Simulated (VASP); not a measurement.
Input:

```xyz
3
Lattice="3.5895 0.0000 0.0000 -1.7948 3.1086 0.0000 0.0000 0.0000 16.9185" Properties=species:S:1:pos:R:3 pbc="T T T"
W      0.0000     0.0000     8.4592
S      0.0000     2.0724     9.9185
S      1.7948     1.0362     7.0000
```

Level of theory: PBE GGA, VASP's PBE PAW potentials (set 64) (plane waves; VASP). Numerical set-up: 300 eV cut-off, 7×7×1 Γ-centred mesh, Fermi-Dirac smearing of 0.050 eV, potentials W_sv S.

At this cut-off the stress carries a Pulay error, which pulls relaxed volumes low. The cell holds a wide vacuum, so values per volume refer to the whole cell.

Which forces act on the atoms, in eV/Å?

```csv
atom,Fx,Fy,Fz
W1,0.000,0.000,0.000
S2,0.000,0.000,-0.957
S3,0.000,0.000,0.957
```

Give the stress tensor in GPa (positive for a compressed cell).

```
-6.32   0.00   0.00
 0.00  -6.32   0.00
 0.00   0.00  -2.56
```
The pressure is its mean diagonal, -5.07 GPa.

The cell is a sheet with vacuum, built from a generated structure.
